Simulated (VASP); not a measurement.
# MnF2 with LDA + U: from relaxation to properties, part 12 of 14

Aim: relax MnF2 with LDA + U, compute its properties on that cell and hold them against experiment. The start is a cell from a database of measured crystal structures.

VASP 6.6.1, plane waves and PAW; the level of theory is named at each step.

So far, gap on the k-mesh (eV): step 2 (magnetic order: ferromagnetic) 2.42; step 8 (relaxing cell and atoms (LDA + U)) 3.46; step 9 (second relaxation) 3.46; step 10 (density, ELF and potential (LDA + U)) 3.46; step 12 (total and projected DOS (LDA + U)) 3.46. The relaxed cell has a = 4.802, c = 3.256 Å (conventional setting).

## Step 14: Optical spectrum (LDA + U)

Level of this step: LDA, DFT+U (Mn d 5 eV), spin-polarised from an antiferromagnetic start; plane waves and PAW (Mn_pv, F) (VASP).

LOPTICS sums transitions from filled to empty bands. The mesh is finer than in the run before. NBANDS is raised for it.

The input, INCAR:

```
SYSTEM = MnF2
PREC = Accurate
ENCUT = 520
EDIFF = 1E-06
NELM = 100
ISMEAR = 0
SIGMA = 0.05
LREAL = .FALSE.
ALGO = Normal
GGA = CA
NBANDS = 75
ISPIN = 2
MAGMOM = 4.654 -4.654 -0.019 0.019 -0.019 0.019
LDAU = .TRUE.
LDAUTYPE = 2
LDAUL = 2 -1
LDAUU = 5 0
LDAUJ = 0 0
LDAUPRINT = 1
LASPH = .TRUE.
LMAXMIX = 4
LORBIT = 11
LWAVE = .FALSE.
LCHARG = .FALSE.
KPAR = 8
LOPTICS = .TRUE.
NEDOS = 1500
CSHIFT = 0.1
```

The input, POSCAR:

```
MnF2
1.0
    4.8023731950      0.0000000000      0.0000000000
    0.0000000000      4.8023731950      0.0000000000
    0.0000000000      0.0000000000      3.2560256651
Mn F
2 4
Direct
    0.0000000000      0.0000000000      0.0000000000
    0.5000000000      0.5000000000      0.5000000000
    0.3044539240      0.3044539240      0.0000000000
    0.1955460760      0.8044539240      0.5000000000
    0.6955460760      0.6955460760      0.0000000000
    0.8044539240      0.1955460760      0.5000000000
```

The input, KPOINTS:

```
Automatic mesh
0
Gamma
7 7 10
0 0 0
```

Potentials, in the order of the species: Mn_pv and F (LDA family, release 64).

The run is started by

```sh
> mpirun -np 8 vasp_std
```

Output:

```text
[... set-up lines as in an earlier step ...]
 entering main loop
       N       E                     dE             d eps       ncg     rms          rms(c)
DAV:   1     0.617641251431E+03    0.61764E+03   -0.23882E+04 18088   0.825E+02
DAV:   2     0.194419900798E+02   -0.59820E+03   -0.54586E+03 18000   0.278E+02
DAV:   3    -0.386562319067E+02   -0.58098E+02   -0.56358E+02 20379   0.946E+01
DAV:   4    -0.395567391674E+02   -0.90051E+00   -0.89881E+00 20928   0.115E+01
DAV:   5    -0.395611879264E+02   -0.44488E-02   -0.44479E-02 21458   0.811E-01    0.224E+01
DAV:   6    -0.386811119873E+02    0.88008E+00   -0.32435E+00 19813   0.168E+01    0.192E+01
DAV:   7    -0.395596207912E+02   -0.87851E+00   -0.99710E-01 19415   0.709E+00    0.109E+01
DAV:   8    -0.392522125411E+02    0.30741E+00   -0.19823E-01 19950   0.348E+00    0.812E+00
DAV:   9    -0.397887041957E+02   -0.53649E+00   -0.65469E-02 20234   0.166E+00    0.767E-01
DAV:  10    -0.398033658921E+02   -0.14662E-01   -0.15752E-02 21522   0.457E-01    0.299E-01
DAV:  11    -0.398033490420E+02    0.16850E-04   -0.40973E-04 20324   0.995E-02    0.170E-01
DAV:  12    -0.398034606656E+02   -0.11162E-03   -0.89274E-05 20116   0.896E-02    0.646E-02
DAV:  13    -0.398034720253E+02   -0.11360E-04   -0.58063E-05 20683   0.292E-02    0.312E-02
DAV:  14    -0.398034701538E+02    0.18714E-05   -0.25947E-06 20023   0.141E-02    0.839E-03
DAV:  15    -0.398034699102E+02    0.24368E-06   -0.99108E-07 14415   0.440E-03
   1 F= -.39803470E+02 E0= -.39803470E+02  d E =-.873785E-14  mag=    -0.0000
 optical routines
 imaginary and real dielectric function
 recalculating local potential from charge density
 direction            1
 direction            2
 direction            3
```

It took 60 s on 8 MPI ranks of Intel Xeon 6975P-C (Granite Rapids), shared host; peak memory 7.6 GiB.

Parts of OUTCAR (step 14):

```text
   k-points           NKPTS =     60   k-points in BZ     NKDIM =     60   number of bands    NBANDS=     75

   NELECT =      54.0000    total number of electrons

atom =   1  type =  1  l = 2

 onsite density matrix

spin component  1

  0.9740  0.0000 -0.0218  0.0000  0.0000
  0.0000  0.9674  0.0000 -0.0190  0.0000
 -0.0218  0.0000  0.9611  0.0000  0.0000
  0.0000 -0.0190  0.0000  0.9674  0.0000
  0.0000  0.0000  0.0000  0.0000  0.9485

spin component  2

 occupancies and eigenvectors

  o =  0.0140  v =  0.0000  0.0000  0.0000  0.0000  0.0000 -0.6066  0.0000 -0.7950  0.0000 -0.0000      0.0000  0.0000  0.0000  0.0000  0.0000  0.0000  0.0000  0.0000  0.0000  0.0000
  o =  0.0156  v =  0.0000  0.0000  0.0000  0.0000  0.0000  0.0000  0.0000  0.0000  0.0000 -1.0000      0.0000  0.0000  0.0000  0.0000  0.0000  0.0000  0.0000  0.0000  0.0000  0.0000
  o =  0.0180  v =  0.0000  0.0000  0.0000  0.0000  0.0000  0.0000  0.7071  0.0000  0.7071  0.0000      0.0000  0.0000  0.0000  0.0000  0.0000  0.0000  0.0000  0.0000  0.0000  0.0000
  o =  0.0641  v =  0.0000  0.0000  0.0000  0.0000  0.0000  0.0000  0.7071 -0.0000 -0.7071 -0.0000      0.0000  0.0000  0.0000  0.0000  0.0000  0.0000  0.0000  0.0000  0.0000  0.0000
  o =  0.0714  v =  0.0000  0.0000  0.0000  0.0000  0.0000 -0.7950  0.0000  0.6066 -0.0000 -0.0000      0.0000  0.0000  0.0000  0.0000  0.0000  0.0000  0.0000  0.0000  0.0000  0.0000
  o =  0.9449  v = -0.5980 -0.0000 -0.8015  0.0000  0.0000  0.0000  0.0000  0.0000  0.0000  0.0000      0.0000  0.0000  0.0000  0.0000  0.0000  0.0000  0.0000  0.0000  0.0000  0.0000
  o =  0.9484  v =  0.0000  0.7071  0.0000  0.7071  0.0000  0.0000  0.0000  0.0000  0.0000  0.0000      0.0000  0.0000  0.0000  0.0000  0.0000  0.0000  0.0000  0.0000  0.0000  0.0000
  o =  0.9485  v = -0.0000  0.0000 -0.0000  0.0000 -1.0000  0.0000  0.0000  0.0000  0.0000  0.0000      0.0000  0.0000  0.0000  0.0000  0.0000  0.0000  0.0000  0.0000  0.0000  0.0000
  o =  0.9864  v =  0.0000  0.7071  0.0000 -0.7071  0.0000  0.0000  0.0000  0.0000  0.0000  0.0000      0.0000  0.0000  0.0000  0.0000  0.0000  0.0000  0.0000  0.0000  0.0000  0.0000
  o =  0.9903  v = -0.8015 -0.0000  0.5980  0.0000  0.0000  0.0000  0.0000  0.0000  0.0000  0.0000      0.0000  0.0000  0.0000  0.0000  0.0000  0.0000  0.0000  0.0000  0.0000  0.0000

atom =   2  type =  1  l = 2

 onsite density matrix

spin component  1

  0.0503  0.0000  0.0277  0.0000 -0.0000
  0.0000  0.0410  0.0000  0.0231  0.0000
  0.0277  0.0000  0.0351  0.0000  0.0000
  0.0000  0.0231  0.0000  0.0410  0.0000
 -0.0000  0.0000  0.0000  0.0000  0.0156

spin component  2

  0.9740  0.0000  0.0218  0.0000  0.0000
  0.0000  0.9674  0.0000  0.0190  0.0000
  0.0218  0.0000  0.9611  0.0000 -0.0000
  0.0000  0.0190  0.0000  0.9674  0.0000
  0.0000  0.0000 -0.0000  0.0000  0.9485

 occupancies and eigenvectors

  o =  0.0140  v = -0.6066 -0.0000  0.7950  0.0000 -0.0000  0.0000  0.0000  0.0000  0.0000  0.0000      0.0000  0.0000  0.0000  0.0000  0.0000  0.0000  0.0000  0.0000  0.0000  0.0000
  o =  0.0156  v = -0.0000  0.0000  0.0000  0.0000  1.0000  0.0000  0.0000  0.0000  0.0000  0.0000      0.0000  0.0000  0.0000  0.0000  0.0000  0.0000  0.0000  0.0000  0.0000  0.0000
  o =  0.0180  v =  0.0000  0.7071  0.0000 -0.7071 -0.0000  0.0000  0.0000  0.0000  0.0000  0.0000      0.0000  0.0000  0.0000  0.0000  0.0000  0.0000  0.0000  0.0000  0.0000  0.0000
  o =  0.0641  v =  0.0000 -0.7071  0.0000 -0.7071  0.0000  0.0000  0.0000  0.0000  0.0000  0.0000      0.0000  0.0000  0.0000  0.0000  0.0000  0.0000  0.0000  0.0000  0.0000  0.0000
  o =  0.0714  v = -0.7950 -0.0000 -0.6066  0.0000 -0.0000  0.0000  0.0000  0.0000  0.0000  0.0000      0.0000  0.0000  0.0000  0.0000  0.0000  0.0000  0.0000  0.0000  0.0000  0.0000
  o =  0.9449  v =  0.0000  0.0000  0.0000  0.0000  0.0000 -0.5980 -0.0000  0.8015  0.0000  0.0000      0.0000  0.0000  0.0000  0.0000  0.0000  0.0000  0.0000  0.0000  0.0000  0.0000
  o =  0.9484  v =  0.0000  0.0000  0.0000  0.0000  0.0000  0.0000  0.7071  0.0000 -0.7071  0.0000      0.0000  0.0000  0.0000  0.0000  0.0000  0.0000  0.0000  0.0000  0.0000  0.0000
  o =  0.9485  v =  0.0000  0.0000  0.0000  0.0000  0.0000 -0.0000  0.0000  0.0000  0.0000 -1.0000      0.0000  0.0000  0.0000  0.0000  0.0000  0.0000  0.0000  0.0000  0.0000  0.0000
  o =  0.9864  v =  0.0000  0.0000  0.0000  0.0000  0.0000  0.0000  0.7071  0.0000  0.7071  0.0000      0.0000  0.0000  0.0000  0.0000  0.0000  0.0000  0.0000  0.0000  0.0000  0.0000
  o =  0.9903  v =  0.0000  0.0000  0.0000  0.0000  0.0000 -0.8015 -0.0000 -0.5980  0.0000  0.0000      0.0000  0.0000  0.0000  0.0000  0.0000  0.0000  0.0000  0.0000  0.0000  0.0000

 E-fermi :   1.7010

 spin component 1
 k-point     1 :       0.0000    0.0000    0.0000
  band No.  band energies     occupation
    ...
     23      -0.5977      1.00000
     24      -0.3966      1.00000
     25      -0.0858      1.00000
     26       0.9772      1.00000
     27       1.4074      1.00000
     28       4.9087      0.00000
     29       7.0340      0.00000
     30       7.7454      0.00000
     31       7.8037      0.00000
     32       8.6574      0.00000
    ...

 k-point     2 :       0.1429    0.0000    0.0000
  band No.  band energies     occupation
    ...
     23      -0.5764      1.00000
     24      -0.3819      1.00000
     25      -0.0641      1.00000
     26       1.0492      1.00000
     27       1.4158      1.00000
     28       5.1579      0.00000
     29       7.0491      0.00000
     30       7.7401      0.00000
     31       7.7951      0.00000
     32       8.6220      0.00000
    ...

  Total        0.0027629      0.0027629     -0.0223636     -0.0000000      0.0000000      0.0000000
  in kB        0.0589482      0.0589482     -0.4771474     -0.0000000      0.0000000      0.0000000
  external PRESSURE =      -0.1197504 kB  Pullay stress =       0.0000000 kB

 POSITION                                       TOTAL-FORCE (eV/Angst)
 -----------------------------------------------------------------------------------
      0.00000      0.00000      0.00000         0.000000      0.000000      0.000000
      2.40119      2.40119      1.62801         0.000000      0.000000      0.000000
      1.46210      1.46210      0.00000        -0.002546     -0.002546      0.000000
      0.93909      3.86329      1.62801         0.002546     -0.002546      0.000000
      3.34027      3.34027      0.00000         0.002546      0.002546     -0.000000
      3.86329      0.93909      1.62801        -0.002546      0.002546     -0.000000
 -----------------------------------------------------------------------------------
    total drift:                                0.000000      0.000000      0.000000

  FREE ENERGIE OF THE ION-ELECTRON SYSTEM (eV)
  ---------------------------------------------------
  free  energy   TOTEN  =       -39.8034699102 eV

  energy  without entropy=      -39.8034699102  energy(sigma->0) =      -39.80346991

 plasma frequency squared (from intraband transitions) (eV^2)
  --------------------------------------------------------------------------------------
       0.000       0.000       0.000
      -0.000       0.000       0.000
       0.000       0.000       0.000

 magnetization (x)
# of ion       s       p       d       tot
------------------------------------------
    1        0.015   0.014   4.625   4.654
    2       -0.015  -0.014  -4.625  -4.654
    3       -0.002  -0.017   0.000  -0.019
    4        0.002   0.017   0.000   0.019
    5       -0.002  -0.017   0.000  -0.019
    6        0.002   0.017   0.000   0.019
--------------------------------------------------
tot          0.000   0.000   0.000   0.000

[... 11 parts as in an earlier step ...]

[... 8 further parts left out ...]
```

These are independent-particle spectra without excitons or local fields, and fine structure depends on the mesh and on CSHIFT.

Numbers from this step:

```
bands                          : 75
irreducible k-points           : 60
Fermi energy                   : 1.701 eV
pressure                       : -0.01198 GPa
gap on the k-mesh              : 3.458 eV
least direct gap on the k-mesh : 3.501 eV
```

The imaginary dielectric function has structure finer than the step of the table below, so its rows give means over 1 eV, whole bins alone (the curve runs from 0 to 24.9 eV). Peaks (eV: height): xx 7.8: 1.88, 9.1: 2.09, 11.1: 2.08, 12.6: 1.50, 16.6: 1.56; zz 7.8: 1.70, 9.2: 2.65, 9.8: 2.64, 10.9: 2.69, 15.2: 1.67.

Table of imaginary dielectric function by photon energy; means over each step:

| photon energy (eV) | xx | zz |
| --- | --- | --- |
| 1 | 0.00260 | 0.00283 |
| 2 | 0.00581 | 0.00635 |
| 3 | 0.0112 | 0.0128 |
| 4 | 0.0498 | 0.0683 |
| 5 | 0.140 | 0.200 |
| 6 | 0.548 | 0.487 |
| 7 | 1.24 | 1.04 |
| 8 | 1.35 | 1.45 |
| 9 | 1.66 | 2.07 |
| 10 | 1.69 | 2.36 |
| 11 | 1.88 | 2.22 |
| 12 | 1.44 | 1.53 |
| 13 | 1.38 | 1.38 |
| 14 | 1.22 | 1.33 |
| 15 | 1.30 | 1.49 |
| 16 | 1.41 | 1.40 |
| 17 | 1.42 | 1.32 |
| 18 | 1.31 | 1.22 |
| 19 | 1.21 | 1.12 |
| 20 | 1.10 | 1.00 |
| 21 | 0.869 | 0.883 |
| 22 | 0.746 | 0.869 |
| 23 | 0.723 | 0.704 |
| 24 | 0.677 | 0.570 |

The real dielectric function by photon energy:

| photon energy (eV) | xx | zz |
| --- | --- | --- |
| 0 | 2.42 | 2.51 |
| 1 | 2.43 | 2.52 |
| 2 | 2.47 | 2.56 |
| 3 | 2.55 | 2.65 |
| 4 | 2.71 | 2.82 |
| 5 | 2.89 | 2.99 |
| 6 | 3.42 | 3.34 |
| 7 | 3.15 | 3.32 |
| 8 | 2.15 | 2.78 |
| 9 | 2.82 | 3.36 |
| 10 | 2.14 | 1.99 |
| 11 | 1.87 | 1.11 |
| 12 | 1.29 | 1.15 |
| 13 | 1.42 | 1.46 |
| 14 | 1.53 | 1.37 |
| 15 | 1.50 | 1.48 |
| 16 | 1.33 | 1.03 |
| 17 | 1.09 | 0.919 |
| 18 | 0.982 | 0.770 |
| 19 | 0.796 | 0.725 |
| 20 | 0.640 | 0.702 |
| 21 | 0.656 | 0.619 |
| 22 | 0.613 | 0.490 |
| 23 | 0.758 | 0.626 |
| 24 | 0.754 | 0.661 |

## Step 15: Core-level energies (LDA + U)

Core levels shift with the potential at each site, so they tell like atoms on unlike sites apart.

Changes to INCAR since step 14:

```diff
@@ -10,3 +10,3 @@
 GGA = CA
-NBANDS = 75
+NBANDS = 36
 ISPIN = 2
@@ -25,4 +25,2 @@
 KPAR = 8
-LOPTICS = .TRUE.
-NEDOS = 1500
-CSHIFT = 0.1
+ICORELEVEL = 1
```

POSCAR is that of step 14.

The input, KPOINTS:

```
Automatic mesh
0
Gamma
5 5 7
0 0 0
```

The run is started by

```sh
> mpirun -np 8 vasp_std
```

Output:

```text
[... set-up lines as in an earlier step ...]
 entering main loop
       N       E                     dE             d eps       ncg     rms          rms(c)
[... 14 cycles as in an earlier step ...]
DAV:  15    -0.398034590971E+02   -0.28532E-05   -0.78957E-06  3872   0.296E-02    0.119E-02
DAV:  16    -0.398034594209E+02   -0.32375E-06   -0.27694E-06  2940   0.132E-02
   1 F= -.39803459E+02 E0= -.39803459E+02  d E =-.369455E-16  mag=     0.0000
```

It took 14 s on 8 MPI ranks; peak memory 1.9 GiB; 1.7 min of CPU time.

Parts of OUTCAR (step 15):

```text
   NELECT =      54.0000    total number of electrons

atom =   1  type =  1  l = 2

 onsite density matrix

spin component  1

  0.9740  0.0000 -0.0217  0.0000 -0.0000
  0.0000  0.9674  0.0000 -0.0190  0.0000
 -0.0217  0.0000  0.9611  0.0000 -0.0000
  0.0000 -0.0190  0.0000  0.9674  0.0000
 -0.0000  0.0000 -0.0000  0.0000  0.9485

spin component  2

  0.0503  0.0000 -0.0277  0.0000  0.0000
  0.0000  0.0410  0.0000 -0.0231  0.0000
 -0.0277  0.0000  0.0351  0.0000 -0.0000
  0.0000 -0.0231  0.0000  0.0410  0.0000
  0.0000  0.0000 -0.0000  0.0000  0.0156

 occupancies and eigenvectors

  o =  0.0140  v =  0.0000  0.0000  0.0000  0.0000  0.0000 -0.6066  0.0000 -0.7950  0.0000 -0.0000      0.0000  0.0000  0.0000  0.0000  0.0000  0.0000  0.0000  0.0000  0.0000  0.0000
  o =  0.0156  v =  0.0000  0.0000  0.0000  0.0000  0.0000 -0.0000 -0.0000 -0.0000  0.0000  1.0000      0.0000  0.0000  0.0000  0.0000  0.0000  0.0000  0.0000  0.0000  0.0000  0.0000
  o =  0.0180  v =  0.0000  0.0000  0.0000  0.0000  0.0000  0.0000 -0.7071  0.0000 -0.7071 -0.0000      0.0000  0.0000  0.0000  0.0000  0.0000  0.0000  0.0000  0.0000  0.0000  0.0000
  o =  0.0641  v =  0.0000  0.0000  0.0000  0.0000  0.0000  0.0000  0.7071  0.0000 -0.7071  0.0000      0.0000  0.0000  0.0000  0.0000  0.0000  0.0000  0.0000  0.0000  0.0000  0.0000
  o =  0.0714  v =  0.0000  0.0000  0.0000  0.0000  0.0000 -0.7950  0.0000  0.6066  0.0000 -0.0000      0.0000  0.0000  0.0000  0.0000  0.0000  0.0000  0.0000  0.0000  0.0000  0.0000
  o =  0.9449  v = -0.5980  0.0000 -0.8015  0.0000 -0.0000  0.0000  0.0000  0.0000  0.0000  0.0000      0.0000  0.0000  0.0000  0.0000  0.0000  0.0000  0.0000  0.0000  0.0000  0.0000
  o =  0.9484  v = -0.0000 -0.7071 -0.0000 -0.7071  0.0000  0.0000  0.0000  0.0000  0.0000  0.0000      0.0000  0.0000  0.0000  0.0000  0.0000  0.0000  0.0000  0.0000  0.0000  0.0000
  o =  0.9485  v = -0.0000  0.0000 -0.0000  0.0000  1.0000  0.0000  0.0000  0.0000  0.0000  0.0000      0.0000  0.0000  0.0000  0.0000  0.0000  0.0000  0.0000  0.0000  0.0000  0.0000
  o =  0.9863  v = -0.0000 -0.7071  0.0000  0.7071  0.0000  0.0000  0.0000  0.0000  0.0000  0.0000      0.0000  0.0000  0.0000  0.0000  0.0000  0.0000  0.0000  0.0000  0.0000  0.0000
  o =  0.9903  v = -0.8015  0.0000  0.5980 -0.0000 -0.0000  0.0000  0.0000  0.0000  0.0000  0.0000      0.0000  0.0000  0.0000  0.0000  0.0000  0.0000  0.0000  0.0000  0.0000  0.0000

atom =   2  type =  1  l = 2

 onsite density matrix

spin component  1

spin component  2

  0.9740  0.0000  0.0217  0.0000 -0.0000
  0.0000  0.9674  0.0000  0.0190  0.0000
  0.0217  0.0000  0.9611  0.0000  0.0000
  0.0000  0.0190  0.0000  0.9674  0.0000
 -0.0000  0.0000  0.0000  0.0000  0.9485

 occupancies and eigenvectors

  o =  0.0140  v = -0.6066 -0.0000  0.7950  0.0000  0.0000  0.0000  0.0000  0.0000  0.0000  0.0000      0.0000  0.0000  0.0000  0.0000  0.0000  0.0000  0.0000  0.0000  0.0000  0.0000
  o =  0.0156  v = -0.0000  0.0000  0.0000  0.0000 -1.0000  0.0000  0.0000  0.0000  0.0000  0.0000      0.0000  0.0000  0.0000  0.0000  0.0000  0.0000  0.0000  0.0000  0.0000  0.0000
  o =  0.0180  v =  0.0000 -0.7071  0.0000  0.7071 -0.0000  0.0000  0.0000  0.0000  0.0000  0.0000      0.0000  0.0000  0.0000  0.0000  0.0000  0.0000  0.0000  0.0000  0.0000  0.0000
  o =  0.0641  v =  0.0000 -0.7071  0.0000 -0.7071 -0.0000  0.0000  0.0000  0.0000  0.0000  0.0000      0.0000  0.0000  0.0000  0.0000  0.0000  0.0000  0.0000  0.0000  0.0000  0.0000
  o =  0.0714  v = -0.7950 -0.0000 -0.6066  0.0000  0.0000  0.0000  0.0000  0.0000  0.0000  0.0000      0.0000  0.0000  0.0000  0.0000  0.0000  0.0000  0.0000  0.0000  0.0000  0.0000
  o =  0.9449  v =  0.0000  0.0000  0.0000  0.0000  0.0000 -0.5980  0.0000  0.8015  0.0000 -0.0000      0.0000  0.0000  0.0000  0.0000  0.0000  0.0000  0.0000  0.0000  0.0000  0.0000
  o =  0.9484  v =  0.0000  0.0000  0.0000  0.0000  0.0000  0.0000  0.7071  0.0000 -0.7071 -0.0000      0.0000  0.0000  0.0000  0.0000  0.0000  0.0000  0.0000  0.0000  0.0000  0.0000
  o =  0.9485  v =  0.0000  0.0000  0.0000  0.0000  0.0000  0.0000  0.0000  0.0000  0.0000  1.0000      0.0000  0.0000  0.0000  0.0000  0.0000  0.0000  0.0000  0.0000  0.0000  0.0000
  o =  0.9863  v =  0.0000  0.0000  0.0000  0.0000  0.0000  0.0000 -0.7071  0.0000 -0.7071  0.0000      0.0000  0.0000  0.0000  0.0000  0.0000  0.0000  0.0000  0.0000  0.0000  0.0000
  o =  0.9903  v =  0.0000  0.0000  0.0000  0.0000  0.0000 -0.8015  0.0000 -0.5980  0.0000  0.0000      0.0000  0.0000  0.0000  0.0000  0.0000  0.0000  0.0000  0.0000  0.0000  0.0000

 the core state eigenenergies are
   1-  1s  -6386.7207  2s   -729.3813  2p   -617.6937  3s    -74.3590
   2-  1s  -6386.7207  2s   -729.3813  2p   -617.6937  3s    -74.3590
   3-  1s   -647.1343
   4-  1s   -647.1343
   5-  1s   -647.1343
   6-  1s   -647.1343

 E-fermi :   1.7274

 spin component 1
 k-point     1 :       0.0000    0.0000    0.0000
  band No.  band energies     occupation
    ...
     23      -0.5981      1.00000
     24      -0.3969      1.00000
     25      -0.0862      1.00000
     26       0.9770      1.00000
     27       1.4071      1.00000
     28       4.9087      0.00000
     29       7.0337      0.00000
     30       7.7451      0.00000
     31       7.8034      0.00000
     32       8.6570      0.00000
    ...

 k-point     2 :       0.2000    0.0000    0.0000
  band No.  band energies     occupation
    ...
     23      -0.5616      1.00000
     24      -0.3707      1.00000
     25      -0.0494      1.00000
     26       1.1060      1.00000
     27       1.4226      1.00000
     28       5.3813      0.00000
     29       7.0615      0.00000
     30       7.7353      0.00000
     31       7.7876      0.00000
     32       8.5886      0.00000
    ...

  Total        0.0185527      0.0185527     -0.0077707      0.0000000      0.0000000      0.0000000
  in kB        0.3958384      0.3958384     -0.1657947      0.0000000      0.0000000      0.0000000
  external PRESSURE =       0.2086273 kB  Pullay stress =       0.0000000 kB

 POSITION                                       TOTAL-FORCE (eV/Angst)
 -----------------------------------------------------------------------------------
      0.00000      0.00000      0.00000         0.000000     -0.000000     -0.000000
      2.40119      2.40119      1.62801         0.000000     -0.000000     -0.000000
      1.46210      1.46210      0.00000        -0.002507     -0.002507     -0.000000
      0.93909      3.86329      1.62801         0.002507     -0.002507     -0.000000
      3.34027      3.34027      0.00000         0.002507      0.002507      0.000000
      3.86329      0.93909      1.62801        -0.002507      0.002507      0.000000
 -----------------------------------------------------------------------------------
    total drift:                                0.000000      0.000000      0.000000

  FREE ENERGIE OF THE ION-ELECTRON SYSTEM (eV)
  ---------------------------------------------------
  free  energy   TOTEN  =       -39.8034594209 eV

  energy  without entropy=      -39.8034594209  energy(sigma->0) =      -39.80345942

[... 12 parts as in an earlier step ...]

[... 9 further parts left out ...]
```

These are scalar-relativistic Kohn-Sham levels of the ground state, with no core hole, so they are not binding energies.

Numbers from this step:

| Item | Value |
| --- | --- |
| SCF cycles | 16 |
| bands | 36 |
| irreducible k-points | 24 |
| Fermi energy | 1.727 eV |
| pressure | 0.02086 GPa |
| valence top at k | 0.4, 0, 0 |
| gap on the k-mesh | 3.461 eV |
| least direct gap on the k-mesh | 3.502 eV |

Kohn-Sham core levels. Core levels, by row:

| atom | shell | level below the valence-band top (eV) |
| --- | --- | --- |
| Mn1 | 1s | 6388 |
| Mn1 | 2s | 730.8 |
| Mn1 | 2p | 619.1 |
| Mn1 | 3s | 75.81 |
| Mn2 | 1s | 6388 |
| Mn2 | 2s | 730.8 |
| Mn2 | 2p | 619.1 |
| Mn2 | 3s | 75.81 |
| F3 | 1s | 648.6 |
| F4 | 1s | 648.6 |
| F5 | 1s | 648.6 |
| F6 | 1s | 648.6 |

Atoms of one element give levels within 0.1 eV of each other.

(Part 12 of 14 ends here.)

[Lines on the potential files, build, host, timing and source positions are cut from VASP's logs without a mark.]

[Logs are printed without paths, hosts, clocks, repeated set-up lines and the standing remarks that a program may print on its own settings, such as how far it seeks lower states.]

[Hosts, paths, dates, database ids (printed as entryN), source tags and the programs' standing remarks are cut or masked in the printed files.]

[A measured line is paired with the nearest computed mode of its activity, which favours agreement.]

[In band tables of VASP the shares of atoms and orbitals are scaled to a sum of 1 inside the atoms' spheres.]
